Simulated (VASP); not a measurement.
Level of theory: LDA (Ceperley-Alder, Perdew-Zunger), VASP's LDA PAW potentials (set 64) (plane waves; VASP).

Gaps are without spin-orbit coupling.

| Quantity | Result |
|---|---|
| volume per atom | 15.48 Å³/atom |
| band gap (over mesh and band path) | 1.46 eV |
| smallest direct gap (over mesh and band path) | 1.70 eV |

Task: Which relaxed crystal gives these values?
A. Mg2SeS, P-4m2 (115)
B. BaBrF, P4/nmm (129)
C. ZnH2O2, P-3m1 (164)
D. BaO2, Cmmm (65)

Result: D, BaO2, Cmmm (65). This cell was relaxed within its symmetry and is elastically unstable at this level (a shear constant is negative), so it is not a stable phase of BaO2 here.
